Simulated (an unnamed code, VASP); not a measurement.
# Cross-check of BeC2 between VASP and the unnamed code, part 2 of 2

Wanted: the spread between two codes on one cell, functional and k mesh. The cell is generated by rule, not measured, and may not be a known phase. The cell is taken from a series of runs on this material, whose earlier steps may have relaxed, scaled, displaced or heated it; both programs get it as it stands.

VASP 6.6.1 and the unnamed code.

So far: Set-up; the unnamed code: relaxation of cell and atoms, PBEsol.

**3. VASP: relaxation of cell and atoms, PBEsol**

Level of this step: VASP Kohn-Sham DFT of a periodic cell, PBEsol, VASP PAW PBE potentials, recommended; plane waves and PAW (Be, C); invented cell (VASP).

The same cell, functional and mesh now go to VASP, with its own data sets.

Lines of VASP's logs that name or quote its potential files are left out.

Contents of INCAR:

```
PREC     = Accurate       # precision mode
ENCUT    = 600            # plane-wave cutoff, eV
EDIFF    = 1E-6           # SCF threshold, eV
ISMEAR   = 0              # smearing method
SIGMA    = 0.01           # smearing width, eV
LREAL    = F              # projectors in reciprocal space
LASPH    = T              # aspherical terms in the spheres
NELM     = 80             # most SCF steps
ALGO     = Normal         # electronic algorithm
ISIF     = 3              # what is computed and relaxed
LWAVE    = F              # write WAVECAR
LCHARG   = F              # write CHGCAR
GGA      = PS             # functional
IBRION   = 2              # ionic algorithm
NSW      = 80             # ionic steps
EDIFFG   = -0.001         # ionic threshold
```

Contents of POSCAR:

```
BeC2
1.0
   -1.8046357245      1.8046357245      2.3340143364
    1.8046357245     -1.8046357245      2.3340143364
    1.8046357245      1.8046357245     -2.3340143364
Be C
1 2
Direct
    0.0000000000      0.0000000000      0.0000000000
    0.6339792940      0.6339792940      0.0000000000
    0.3660207060      0.3660207060      0.0000000000
```

Contents of KPOINTS:

```
regular mesh
0
Gamma
  12 12 12
```

Potentials, in the order of the species: Be and C (PBE family, release 64).

The run is started by

```sh
mpirun -np 1 vasp_std > vasp.out
```

Numbers of over 12 decimals in the logs are rounded to 6 here.

Log:

```text
[banner, memory and clock lines left out]
POSCAR found type information on POSCAR BeC
 POSCAR found :  2 types and       3 ions
|                                                                             |
|                                                                             |
|     You enforced a specific xc type in the INCAR file but a different       |
|     [... a line on the potential file left out ...]
|     I HOPE YOU KNOW WHAT YOU ARE DOING!                                     |
|                                                                             |

 LDA part: xc-table for (Slater+PW92), standard interpolation
 POSCAR, INCAR and KPOINTS ok, starting setup
 FFT: planning ... GRIDC
 FFT: planning ... GRID_SOFT
 FFT: planning ... GRID
 WAVECAR not read
 entering main loop
N       E                     dE             d eps       ncg     rms          rms(c)
DAV:   1     0.201024180726E+02    0.20102E+02   -0.56790E+03  2942   0.110E+03
DAV:   2    -0.210053818365E+02   -0.41108E+02   -0.39297E+02  4097   0.173E+02
DAV:   3    -0.227200071229E+02   -0.17146E+01   -0.17105E+01  3883   0.381E+01
DAV:   4    -0.227312368042E+02   -0.11230E-01   -0.11225E-01  4399   0.328E+00
DAV:   5    -0.227312590328E+02   -0.22229E-04   -0.22227E-04  4081   0.119E-01    0.799E+00
DAV:   6    -0.208638154660E+02    0.18674E+01   -0.40535E+00  3347   0.135E+01    0.389E+00
DAV:   7    -0.206147857627E+02    0.24903E+00   -0.10107E+00  4009   0.739E+00    0.166E+00
DAV:   8    -0.205993757731E+02    0.15410E-01   -0.70673E-02  3806   0.194E+00    0.185E-01
DAV:   9    -0.205986172743E+02    0.75850E-03   -0.60867E-03  3576   0.601E-01    0.852E-02
DAV:  10    -0.205987082234E+02   -0.90949E-04   -0.24770E-04  3473   0.152E-01    0.164E-02
DAV:  11    -0.205987130352E+02   -0.48118E-05   -0.89909E-06  4371   0.296E-02    0.751E-03
DAV:  12    -0.205987129223E+02    0.11284E-06   -0.21792E-06  2525   0.117E-02
   1 F= -.20598713E+02 E0= -.20598713E+02  d E =-.205987E+02
[... from here on, the cycles between the ionic steps are left out ...]
   2 F= -.20592438E+02 E0= -.20592438E+02  d E =0.627494E-02
   3 F= -.20598802E+02 E0= -.20598802E+02  d E =-.891726E-04
   4 F= -.20598802E+02 E0= -.20598802E+02  d E =-.892372E-04
   5 F= -.20598809E+02 E0= -.20598809E+02  d E =-.674494E-05
   6 F= -.20598821E+02 E0= -.20598821E+02  d E =-.185988E-04
   7 F= -.20598806E+02 E0= -.20598806E+02  d E =-.413907E-05
   8 F= -.20598822E+02 E0= -.20598822E+02  d E =-.194654E-04
   9 F= -.20598824E+02 E0= -.20598824E+02  d E =-.257624E-05
  10 F= -.20598825E+02 E0= -.20598825E+02  d E =-.374099E-05
  11 F= -.20598826E+02 E0= -.20598826E+02  d E =-.403831E-06
  12 F= -.20598826E+02 E0= -.20598826E+02  d E =-.871207E-06
  13 F= -.20598826E+02 E0= -.20598826E+02  d E =-.888388E-06
  14 F= -.20598826E+02 E0= -.20598826E+02  d E =-.892173E-06
  15 F= -.20598826E+02 E0= -.20598826E+02  d E =-.886483E-06
  16 F= -.20598826E+02 E0= -.20598826E+02  d E =-.891023E-06
  17 F= -.20598826E+02 E0= -.20598826E+02  d E =-.890873E-06
  18 F= -.20598826E+02 E0= -.20598826E+02  d E =-.113896E-06
  19 F= -.20598826E+02 E0= -.20598826E+02  d E =-.240814E-06
  20 F= -.20598826E+02 E0= -.20598826E+02  d E =0.457583E-06
  21 F= -.20598826E+02 E0= -.20598826E+02  d E =0.164013E-06
  22 F= -.20598826E+02 E0= -.20598826E+02  d E =-.693628E-07
  23 F= -.20598826E+02 E0= -.20598826E+02  d E =-.117427E-06
  24 F= -.20598826E+02 E0= -.20598826E+02  d E =-.137345E-06
  25 F= -.20598826E+02 E0= -.20598826E+02  d E =-.755593E-07
  26 F= -.20598826E+02 E0= -.20598826E+02  d E =0.542739E-07
  27 F= -.20598824E+02 E0= -.20598824E+02  d E =0.216177E-05
  28 F= -.20598826E+02 E0= -.20598826E+02  d E =0.212115E-06
  29 F= -.20598826E+02 E0= -.20598826E+02  d E =0.148822E-06
  30 F= -.20598827E+02 E0= -.20598827E+02  d E =-.258463E-06
  31 F= -.20598827E+02 E0= -.20598827E+02  d E =-.311579E-06
  32 F= -.20598827E+02 E0= -.20598827E+02  d E =-.314167E-06
  33 F= -.20598827E+02 E0= -.20598827E+02  d E =-.307755E-06
  34 F= -.20598827E+02 E0= -.20598827E+02  d E =-.317182E-06
  35 F= -.20598827E+02 E0= -.20598827E+02  d E =-.316211E-06
  36 F= -.20598827E+02 E0= -.20598827E+02  d E =-.403222E-07
       N       E                     dE             d eps       ncg     rms          rms(c)
DAV:   1    -0.205988266829E+02   -0.85881E-07   -0.12243E-06  1510   0.103E-02    0.614E-04
DAV:   2    -0.205988266972E+02   -0.14264E-07   -0.59449E-08  1470   0.276E-03
  37 F= -.20598827E+02 E0= -.20598827E+02  d E =-.135624E-06
[... lines that VASP prints between these steps are left out, but for these:]
 ZBRENT: interpolating
 ZBRENT: accuracy reached
 ZBRENT: can't locate minimum, use default step
 ZBRENT: increasing intervall
 ZBRENT: bracketing found
 ZBRENT: interpolating
 ZBRENT: interpolating
 ZBRENT: interpolating
 ZBRENT: bisectioning
 ZBRENT: interpolating
 ZBRENT: interpolating
 ZBRENT: accuracy reached
 ZBRENT: can't locate minimum, use default step
 ZBRENT: increasing intervall
 ZBRENT: bracketing found
 ZBRENT: interpolating
 ZBRENT: interpolating
 ZBRENT: interpolating
 ZBRENT: interpolating
 ZBRENT: can't locate minimum, use default step
 ZBRENT: increasing intervall
 ZBRENT: bracketing found
 ZBRENT: interpolating
 ZBRENT: interpolating
 ZBRENT: accuracy reached
 ZBRENT: interpolating
 ZBRENT: bisectioning
 ZBRENT: interpolating
 ZBRENT: interpolating
 ZBRENT: can't locate minimum
```

OUTCAR, selected parts (step 3):

```text
 ion  position               nearest neighbor table
   1  0.000  0.000  0.000-   2 1.71   3 1.71
   2  0.634  0.634  0.000-   3 1.25   1 1.71
   3  0.366  0.366  0.000-   2 1.25   1 1.71

----------------------------------------------------------------------------------------

  volume of cell :      30.4048

  direct lattice vectors                    reciprocal lattice vectors
    -1.804635724  1.804635724  2.334014336     0.000000000  0.277064226  0.214223191
     1.804635724 -1.804635724  2.334014336     0.277064226  0.000000000  0.214223191
     1.804635724  1.804635724 -2.334014336     0.277064226  0.277064226  0.000000000

 Following reciprocal coordinates:
            Coordinates               Weight
  0.000000  0.000000  0.000000      1.000000
  0.083333  0.000000  0.000000      8.000000
  0.166667  0.000000  0.000000      8.000000
  0.250000  0.000000  0.000000      8.000000
  0.333333  0.000000 -0.000000      8.000000
  0.416667 -0.000000  0.000000      8.000000
  0.500000  0.000000  0.000000      4.000000
  0.083333  0.083333  0.000000      8.000000
  0.166667  0.083333  0.000000     16.000000
  0.250000  0.083333  0.000000     16.000000
  0.333333  0.083333 -0.000000     16.000000
  0.416667  0.083333 -0.000000     16.000000
  0.500000  0.083333  0.000000     16.000000
 -0.416667  0.083333 -0.000000     16.000000
 -0.333333  0.083333  0.000000     16.000000
 -0.250000  0.083333  0.000000     16.000000
 -0.166667  0.083333  0.000000     16.000000
 -0.083333  0.083333  0.000000      4.000000
  0.166667  0.166667  0.000000      8.000000
  0.250000  0.166667 -0.000000     16.000000
  0.333333  0.166667  0.000000     16.000000
  0.416667  0.166667  0.000000     16.000000
  0.500000  0.166667  0.000000     16.000000
 -0.416667  0.166667 -0.000000     16.000000
 [... further k-points ...]
[...]
3      -1.0449      2.00000
      4       1.2457      2.00000
      5       1.5514      2.00000
      6       5.7382      0.00000
      7       6.1423      0.00000
      8      10.9039      0.00000
      9      11.6084      0.00000

 k-point     6 :       0.4167   -0.0000    0.0000
  band No.  band energies     occupation
      1     -10.8023      2.00000
      2      -4.3488      2.00000
      3      -1.0601      2.00000
      4       1.0667      2.00000
      5       1.4424      2.00000
      6       5.4393      0.00000
      7       5.9542      0.00000
      8      11.5002      0.00000
      9      11.6024      0.00000

 k-point     7 :       0.5000    0.0000    0.0000
  band No.  band energies     occupation
      1     -10.7101      2.00000
      2      -4.5222      2.00000
      3      -1.0664      2.00000
      4       1.0052      2.00000
      5       1.4071      2.00000
      6       5.3285      0.00000
      7       5.8831      0.00000
      8      11.5142      0.00000
      9      11.8514      0.00000

 k-point     8 :       0.0833    0.0833    0.0000
  band No.  band energies     occupation
      1     -11.6311      2.00000
      2      -2.5709      2.00000
      3      -0.8849      2.00000
      4       1.8534      2.00000
      5       1.9565      2.00000
      6       6.3341      0.00000
      7       6.5571      0.00000
      8      10.3259      0.00000
      9      10.6795      0.00000

 [... further k-points ...]

------------------------ aborting loop because EDIFF is reached ----------------------------------------

  FORCE on cell =-STRESS in cart. coord.  units (eV):
  Direction    XX          YY          ZZ          XY          YZ          ZX
  --------------------------------------------------------------------------------------
  augment    -0.87697    -0.87697    -0.83236     0.00000     0.00000     0.00000
  -------------------------------------------------------------------------------------
  Total        0.0014248      0.0014248     -0.0024333      0.0000000     -0.0000000      0.0000000
  in kB        0.0752904      0.0752904     -0.1285850      0.0000000     -0.0000000      0.0000000
  external PRESSURE =       0.0073319 kB  Pullay stress =       0.0000000 kB

 VOLUME and BASIS-vectors are now :
 -----------------------------------------------------------------------------
  energy-cutoff  :      600.00
  volume of cell :       30.32
      direct lattice vectors                 reciprocal lattice vectors
    -1.801701947  1.801701947  2.335045662     0.000000000  0.277515380  0.214128575
     1.801701947 -1.801701947  2.335045662     0.277515380  0.000000000  0.214128575
     1.801701947  1.801701947 -2.335045662     0.277515380  0.277515380  0.000000000

 POSITION                                       TOTAL-FORCE (eV/Angst)
 -----------------------------------------------------------------------------------
      0.00000      0.00000      0.00000         0.000000      0.000000      0.000000
      0.00000      0.00000      2.96127        -0.000000     -0.000000     -0.000326
      0.00000      0.00000      1.70882        -0.000000     -0.000000      0.000326
 -----------------------------------------------------------------------------------
    total drift:                               -0.000000     -0.000000      0.000000

  FREE ENERGIE OF THE ION-ELECTRON SYSTEM (eV)
  ---------------------------------------------------
  free  energy   TOTEN  =       -20.5988266972 eV

  energy  without entropy=      -20.5988266972  energy(sigma->0) =      -20.59882670

 reached required accuracy - stopping structural energy minimisation

[... 16 further parts left out ...]
```

CONTCAR:

```
BeC2
   1.00000000000000
    -1.8017019474703588    1.8017019474703588    2.3350456622492519
     1.8017019474703588   -1.8017019474703588    2.3350456622492519
     1.8017019474703588    1.8017019474703588   -2.3350456622492519
  Be              C
     1     2
Direct
     0.0000000000000000    0.0000000000000000    0.0000000000000000
     0.6340933033183647    0.6340933033183647    0.0000000000000000
     0.3659066966816355    0.3659066966816355    0.0000000000000000
```

**4. Differences**

Known differences besides the potentials themselves: fixed occupations in the unnamed code, narrow Gaussian smearing in VASP; the cutoff is 420 eV in the unnamed code and 600 eV in VASP; the unnamed code makes its cores anew for this functional, VASP keeps those of its PBE data sets; the unnamed code adds a Pulay correction to the stress that steers its cell, VASP none. Total energies have different zeros and are not compared.

Both answers:

```csv
quantity,unnamed code,VASP,difference
volume (Å³),30.42,30.32,+0.34 %
"edge a after relaxation, in the typed setting (Å)",3.459,3.456,+0.08 %
```

**5. Results**

```yaml
difference_in_volume_relaxation_of_cell_and_atoms_pbesol: 0.34 %
```

What this shows: The difference in volume is 0.34 % (relaxation of cell and atoms, PBEsol), within the 1.2 % picked in this series as the mark of a large difference, as far as the stopping tolerances let one tell. How closely two codes agree says nothing of how well the functional describes the real material.

[Lines on the potential files, build, host, timing and source positions are cut from VASP's logs without a mark.]

[Logs are printed without paths, hosts, clocks, repeated set-up lines and the standing remarks that a program may print on its own settings, such as how far it seeks lower states.]

[Hosts, paths, dates, database ids (printed as entryN), source tags and the programs' standing remarks are cut or masked in the printed files.]

[VASP runs that did not converge can be left out without a line of their own.]
